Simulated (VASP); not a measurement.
# YSb (F-43m) in VASP: notebook

YSb is run at these levels: r2SCAN, HSE06; tasks: single point.

All numbers are computed with VASP 6.6.1; they aren't measurements. Logs are shortened: lines on timing, memory, paths and dates and some standing lists are left out, and cuts for length are marked.

### 1 The cell of the first run

It takes space group F-43m (No. 216, cubic). The conventional cell has a = 6.902 Å, b = 6.902 Å, c = 6.902 Å, α = 90.00°, β = 90.00°, γ = 90.00°. Y (site symmetry -43m) has 4 Sb at 2.99 Å within 3.9 Å. Within 3.9 Å of Sb (site symmetry -43m) lie 4 Y at 2.99 Å.

### 2 Single point, r2SCAN (strain -0.5%)

The input, POSCAR:

```
YSb
1.0
    0.0000000000      3.4509183712      3.4509183712
    3.4509183712      0.0000000000      3.4509183712
    3.4509183712      3.4509183712      0.0000000000
Y Sb
1 1
Direct
    0.0000000000      0.0000000000      0.0000000000
    0.2500000000      0.2500000000      0.2500000000
```

The input, INCAR.step1:

```
ALGO = Normal
EDIFF = 1E-4
ENCUT = 520
GGA = PE
ISMEAR = 0
LASPH = T
LCHARG = F
LREAL = F
LWAVE = T
NBANDS = 15
NELM = 60
PREC = Accurate
SIGMA = 0.01
```

The input, INCAR.step2:

```
ALGO = Normal
EDIFF = 1E-6
ENCUT = 520
ISIF = 2
ISMEAR = 0
ISTART = 1
LASPH = T
LCHARG = F
LMIXTAU = T
LREAL = F
LWAVE = F
METAGGA = R2SCAN
NBANDS = 15
NELM = 60
PREC = Accurate
SIGMA = 0.01
```

The input, KPOINTS:

```
k-points
0
Gamma
  6 6 6
```

Potentials or basis: VASP PAW PBE potentials, release 64 (Y_sv, Sb).

Command:

```console
$ cat potpaw_PBE.64/Y_sv/POTCAR potpaw_PBE.64/Sb/POTCAR > POTCAR
$ cp INCAR.step1 INCAR
$ mpirun -np 1 vasp_std > vasp.out
$ cp INCAR.step2 INCAR
$ mpirun -np 1 vasp_std > vasp.out
```

OUTCAR:

```text
EDIFF = 1E-6
   ENCUT = 520
   ISIF = 2
   ISMEAR = 0
   ISTART = 1
   LASPH = T
   LREAL = F
   METAGGA = R2SCAN
   NELM = 60
   PREC = Accurate

 ion  position               nearest neighbor table
   1  0.000  0.000  0.000-   2 2.99   2 2.99   2 2.99   2 2.99
   2  0.250  0.250  0.250-   1 2.99   1 2.99   1 2.99   1 2.99

  LATTYP: Found a face centered cubic cell.
 ALAT       =     6.9018367424

  Lattice vectors:

 A1 = (   0.0000000000,   3.4509183712,   3.4509183712)
 A2 = (   3.4509183712,   0.0000000000,   3.4509183712)
 A3 = (   3.4509183712,   3.4509183712,   0.0000000000)

Analysis of symmetry for initial positions (statically):
=====================================================================
 Subroutine PRICEL returns:
 Original cell was already a primitive cell.

 Routine SETGRP: Setting up the symmetry group for a
 face centered cubic supercell.

 Subroutine GETGRP returns: Found 24 space group operations
 (whereof 24 operations were pure point group operations)
 out of a pool of 48 trial point group operations.

The static configuration has the point symmetry T_d .

Analysis of symmetry for dynamics (positions and initial velocities):
=====================================================================
 Subroutine PRICEL returns:
 Original cell was already a primitive cell.

 Routine SETGRP: Setting up the symmetry group for a
 face centered cubic supercell.

 Subroutine GETGRP returns: Found 24 space group operations
 (whereof 24 operations were pure point group operations)
 out of a pool of 48 trial point group operations.

The dynamic configuration has the point symmetry T_d .

 Subroutine INISYM returns: Found 24 space group operations
 (whereof 24 operations are pure point group operations),
 and found     1 'primitive' translations

----------------------------------------------------------------------------------------

                                     Primitive cell

  volume of cell :      82.1929

  direct lattice vectors                    reciprocal lattice vectors
     0.000000000  3.450918371  3.450918371    -0.144888968  0.144888968  0.144888968
     3.450918371  0.000000000  3.450918371     0.144888968 -0.144888968  0.144888968
     3.450918371  3.450918371  0.000000000     0.144888968  0.144888968 -0.144888968

  length of vectors
     4.880335563  4.880335563  4.880335563     0.250955053  0.250955053  0.250955053

  position of ions in fractional coordinates (direct lattice)
     0.000000000  0.000000000  0.000000000
     0.250000000  0.250000000  0.250000000

  ion indices of the primitive-cell ions
   primitive index   ion index
                 1           1
                 2           2

----------------------------------------------------------------------------------------

 KPOINTS: k-points

Automatic generation of k-mesh.
 Grid dimensions read from file:
 generate k-points for:    6    6    6

 Generating k-lattice:

  Cartesian coordinates                     Fractional coordinates (reciprocal lattice)
    -0.024148161  0.024148161  0.024148161     0.166666667  0.000000000  0.000000000
     0.024148161 -0.024148161  0.024148161     0.000000000  0.166666667  0.000000000
     0.024148161  0.024148161 -0.024148161     0.000000000  0.000000000  0.166666667

  Length of vectors
     0.041825842  0.041825842  0.041825842

  Shift w.r.t. Gamma in fractional coordinates (k-lattice)
     0.000000000  0.000000000  0.000000000

 Subroutine IBZKPT returns following result:
 ===========================================

 Found     16 irreducible k-points:

 Following reciprocal coordinates:
            Coordinates               Weight
  0.000000  0.000000  0.000000      1.000000
  0.166667  0.000000  0.000000      8.000000
  0.333333  0.000000  0.000000      8.000000
  0.500000  0.000000  0.000000      4.000000
  0.166667  0.166667  0.000000      6.000000
  0.333333  0.166667  0.000000     24.000000
[... 8 lines left out ...]
 -0.333333  0.333333  0.166667     24.000000
 -0.333333  0.500000  0.166667     12.000000
   k-points           NKPTS =     16   k-points in BZ     NKDIM =     16   number of bands    NBANDS=     15
   number of dos      NEDOS =    301   number of ions     NIONS =      2
   total plane-waves  NPLWV =  46656
   dimension x,y,z NGX =    36 NGY =   36 NGZ =   36
   dimension x,y,z NGXF=    72 NGYF=   72 NGZF=   72
   ions per type =               1   1
   NGX,Y,Z   is equivalent  to a cutoff of  12.26, 12.26, 12.26 a.u.
   NGXF,Y,Z  is equivalent  to a cutoff of  24.53, 24.53, 24.53 a.u.
 SYSTEM =  unknown system
   PREC   = accura    normal or accurate (medium, high low for compatibility)
   ISTART =      1    job   : 0-new  1-cont  2-samecut
   ICHARG =      0    charge: 1-file 2-atom 10-const
   ISPIN  =      1    spin polarized calculation?
   LNONCOLLINEAR =      F non collinear calculations
   LSORBIT =      F    spin-orbit coupling
   LASPH  =      T    aspherical Exc in radial PAW
   ENCUT  =  520.0 eV  38.22 Ry    6.18 a.u.   9.07  9.07  9.07*2*pi/ulx,y,z
   NELM   =     60;   NELMIN=  2; NELMDL=  0     # of ELM steps
   EDIFF  = 0.1E-05   stopping-criterion for ELM
   LREAL  =      F    real-space projection
   EDIFFG = 0.1E-04   stopping-criterion for IOM
   NSW    =      0    number of steps for IOM
   IBRION =     -1    ionic relax: 0-MD 1-quasi-New 2-CG
   NFREE  =      0    steps in history (QN), initial steepest desc. (CG)
   ISIF   =      2    stress and relaxation
   ISYM   =      2    0-nonsym 1-usesym 2-fastsym
   POTIM  = 0.5000    time-step for ionic-motion
   TEBEG  =    0.0;   TEEND  =   0.0 temperature during run
   PSTRESS=    0.0 pullay stress
   NELECT =      16.0000    total number of electrons
   NUPDOWN=      -1.0000    fix difference up-down
   EMIN   =  10.00;   EMAX   =-10.00  energy-range for DOS
   EFERMI =   0.00;   METHOD = LEGACY
   ISMEAR =     0;   SIGMA  =   0.01  broadening in eV -4-tet -1-fermi 0-gaus
   EFERMI_NEDOS =   21; number of points for ismear=-14 and -15
   IALGO  =     38    algorithm
   IMIX   =      4    mixing-type and parameters
     AMIX     =   0.40;   BMIX     =  1.00
     AMIX_MAG =   1.60;   BMIX_MAG =  1.00
  volume/ion in A,a.u.               =      41.10       277.33
  Fermi-wavevector in a.u.,A,eV,Ry     =   0.948790  1.792953 12.248000  0.900203
  Thomas-Fermi vector in A             =   2.077012
   LORBIT       =      0    0 simple, 1 ext, 2 COOP (PROOUT), +10 PAW based schemes
   METAGGA = R2SCAN    functional components
   LHFCALC =     F    Hartree Fock is set to
   AEXX    =    0.0000 exact exchange contribution
   IVDW    =     0    specifies the selected vdW correction
   LEPSILON=     F    determine dielectric tensor
   LRPA    =     F    only Hartree local field effects (RPA)
 non-spin polarized calculation
 Gauss-broadening in eV      SIGMA  =   0.01
  energy-cutoff  :      520.00
  volume of cell :       82.19
 maximum number of plane-waves:      2231
   NGX = 19   NGY = 19   NGZ = 19

 number of electron      16.0000000 magnetization

 Free energy of the ion-electron system (eV)
  ---------------------------------------------------
  ext. energy  EPLUGINS =         0.00000000
  ---------------------------------------------------
  free energy    TOTEN  =       -47.68564337 eV

  energy without entropy =      -47.68564337  energy(sigma->0) =      -47.68564337

 E-fermi :   1.6607     XC(G=0):  -8.4432

 val. band max:        1.5749202932   @ k =   0.5000   0.5000   0.0000
 cond. band min:       3.3000267512   @ k =   0.5000   0.5000   0.0000
 fundamental gap:      1.7251064580
 Fermi energy:         1.6607459783

 k-point     1 :       0.0000    0.0000    0.0000
  band No.  band energies     occupation
      1     -42.1577      2.00000
      2     -21.4610      2.00000
      3     -21.4610      2.00000
      4     -21.4610      2.00000
      5      -6.6108      2.00000
      6       1.0508      2.00000
      7       1.0508      2.00000
      8       1.0508      2.00000
      9       4.7775      0.00000
     10       4.7776      0.00000
     11       5.0158      0.00000
     12       8.2552      0.00000
     13       8.2552      0.00000
     14       8.2552      0.00000
     15       9.3763      0.00000

 k-point     2 :       0.1667    0.0000    0.0000
  band No.  band energies     occupation
      1     -42.1573      2.00000
      2     -21.4706      2.00000
      3     -21.4624      2.00000
      4     -21.4624      2.00000
      5      -6.4747      2.00000
      6       0.6483      2.00000
      7       1.1226      2.00000
      8       1.1226      2.00000
      9       4.6780      0.00000
     10       4.6780      0.00000
     11       5.7601      0.00000
     12       7.1838      0.00000
     13       8.0752      0.00000
     14       8.0752      0.00000
     15       8.8825      0.00000

 k-point     3 :       0.3333    0.0000    0.0000
  band No.  band energies     occupation
      1     -42.1566      2.00000
      2     -21.4897      2.00000
      3     -21.4652      2.00000
      4     -21.4652      2.00000
      5      -6.1841      2.00000
      6       0.0881      2.00000
      7       1.2461      2.00000
      8       1.2461      2.00000
      9       4.7468      0.00000
     10       4.7468      0.00000
     11       5.4391      0.00000
     12       6.8166      0.00000
     13       7.0898      0.00000
     14       7.0898      0.00000
     15       9.2462      0.00000

 k-point     4 :       0.5000    0.0000    0.0000
  band No.  band energies     occupation
      1     -42.1562      2.00000
      2     -21.4992      2.00000
      3     -21.4666      2.00000
      4     -21.4666      2.00000
      5      -6.0280      2.00000
      6      -0.1240      2.00000
      7       1.2941      2.00000
      8       1.2941      2.00000
      9       4.7962      0.00000
     10       5.0323      0.00000
     11       5.0323      0.00000
     12       6.3644      0.00000
     13       6.3644      0.00000
     14       6.8221      0.00000
     15      10.5192      0.00000
[... 163 lines left out ...]
 k-point    14 :       0.5000    0.3333    0.1667
  band No.  band energies     occupation
      1     -42.1561      2.00000
      2     -21.4924      2.00000
      3     -21.4747      2.00000
      4     -21.4694      2.00000
      5      -5.9857      2.00000
      6       0.1081      2.00000
      7       0.9802      2.00000
      8       1.4067      2.00000
      9       3.9301      0.00000
     10       4.7491      0.00000
     11       5.2755      0.00000
     12       6.1270      0.00000
     13       6.8775      0.00000
     14       8.4854      0.00000
     15       9.2278      0.00000

 k-point    15 :      -0.3333    0.3333    0.1667
  band No.  band energies     occupation
      1     -42.1558      2.00000
      2     -21.4955      2.00000
      3     -21.4780      2.00000
      4     -21.4714      2.00000
      5      -5.8810      2.00000
      6       0.2919      2.00000
      7       0.6567      2.00000
      8       1.4550      2.00000
      9       3.7044      0.00000
     10       4.6944      0.00000
     11       5.1376      0.00000
     12       6.0997      0.00000
     13       6.5788      0.00000
     14       8.7122      0.00000
     15       9.9912      0.00000

 k-point    16 :      -0.3333    0.5000    0.1667
  band No.  band energies     occupation
      1     -42.1557      2.00000
      2     -21.4969      2.00000
      3     -21.4776      2.00000
      4     -21.4743      2.00000
      5      -5.8296      2.00000
      6       0.0743      2.00000
      7       0.9557      2.00000
      8       1.5124      2.00000
      9       3.3752      0.00000
     10       4.6534      0.00000
     11       5.2876      0.00000
     12       5.6933      0.00000
     13       6.3910      0.00000
     14       9.3607      0.00000
     15       9.9397      0.00000

------------------------ aborting loop because EDIFF is reached ----------------------------------------

  FORCE on cell =-STRESS in cart. coord.  units (eV):
  Direction    XX          YY          ZZ          XY          YZ          ZX
  --------------------------------------------------------------------------------------
  -------------------------------------------------------------------------------------
  Total        0.3356040      0.3356040      0.3356040      0.0000000      0.0000000     -0.0000000
  in kB        6.5418968      6.5418968      6.5418968      0.0000000      0.0000000     -0.0000000
  external PRESSURE =       6.5418968 kB  Pullay stress =       0.0000000 kB

 VOLUME and BASIS-vectors are now :
 -----------------------------------------------------------------------------
  energy-cutoff  :      520.00
  volume of cell :       82.19
      direct lattice vectors                 reciprocal lattice vectors
     0.000000000  3.450918371  3.450918371    -0.144888968  0.144888968  0.144888968
     3.450918371  0.000000000  3.450918371     0.144888968 -0.144888968  0.144888968
     3.450918371  3.450918371  0.000000000     0.144888968  0.144888968 -0.144888968

 POSITION                                       TOTAL-FORCE (eV/Angst)
 -----------------------------------------------------------------------------------
      0.00000      0.00000      0.00000        -0.000000     -0.000000     -0.000000
      1.72546      1.72546      1.72546         0.000000      0.000000      0.000000
 -----------------------------------------------------------------------------------
    total drift:                                0.000000      0.000000      0.000000

  FREE ENERGIE OF THE ION-ELECTRON SYSTEM (eV)
  ---------------------------------------------------
  free  energy   TOTEN  =       -47.6856433689 eV

  energy  without entropy=      -47.6856433689  energy(sigma->0) =      -47.68564337
```

Run time: 2.5 min. Hardware: 1 thread of Intel Xeon 8259CL, shared host; peak memory 0.23 GiB.

Results:

- Free energy: -47.6856 eV
- Pressure: 0.7 GPa
- Band gap on the k mesh: 1.73 eV

Caveat: the cell differs from its parent crystal (strain -0.5%); the structure was generated, so it needn't be the stable form of YSb; the PAW data sets were made with another functional, which shifts forces and pressure a little; spin-orbit coupling is left out, which moves the levels of the heavy elements.

### 3 Single point, r2SCAN

This run uses another cell than the first one, of 41.72 Å³/atom.

The input, POSCAR:

```
YSb
1.0
    0.0000000000      3.4682596695      3.4682596695
    3.4682596695      0.0000000000      3.4682596695
    3.4682596695      3.4682596695      0.0000000000
Y Sb
1 1
Direct
    0.0000000000      0.0000000000      0.0000000000
    0.2500000000      0.2500000000      0.2500000000
```

The input, INCAR.step1:

```
PREC = Accurate
ENCUT = 520
ISMEAR = 0
SIGMA = 0.01
LREAL = F
LASPH = T
NELM = 100
NBANDS = 15
GGA = PE
ALGO = Normal
EDIFF = 1E-4
LWAVE = T
LCHARG = F
```

The input, INCAR.step2:

```
PREC = Accurate
ENCUT = 520
EDIFF = 1E-6
ISMEAR = 0
SIGMA = 0.01
LREAL = F
LASPH = T
NELM = 100
ALGO = Normal
ISIF = 2
LWAVE = F
LCHARG = T
METAGGA = R2SCAN
LMIXTAU = T
LELF = T
LVHAR = T
NBANDS = 15
ISTART = 1
```

The input, KPOINTS:

```
regular mesh
0
Gamma
  6 6 6
```

Potentials or basis: VASP PAW PBE potentials, release 64 (Y_sv, Sb).

Command:

```console
$ cat potpaw_PBE.64/Y_sv/POTCAR potpaw_PBE.64/Sb/POTCAR > POTCAR
$ cp INCAR.step1 INCAR
$ mpirun -np 1 vasp_std > vasp.out
$ cp INCAR.step2 INCAR
$ mpirun -np 1 vasp_std > vasp.out
```

Wall time 3.1 min (1 thread of Intel Xeon 8259CL, shared host); peak memory 0.23 GiB.

It converged, with:

- Free energy: -47.6886 eV
- Pressure: 0.0 GPa
- Band gap on the k mesh: 1.74 eV

Levels at points of the mesh, in eV from the valence-band top:
```
           k point  band 6  band 7  band 8  band 9  band 10  band 11
(0.00, 0.00, 0.00)   -0.50   -0.50   -0.50    3.19     3.19     3.39
(0.50, 0.00, 0.00)   -1.67   -0.27   -0.27    3.20     3.43     3.43
(0.50, 0.50, 0.00)   -1.82    0.00    0.00    1.74     3.11     3.86
```

Caveat: the structure was generated, so it needn't be the stable form of YSb; the PAW data sets were made with another functional, which shifts forces and pressure a little; spin-orbit coupling is left out, which moves the levels of the heavy elements.

(Continued in part 2 of 2.)
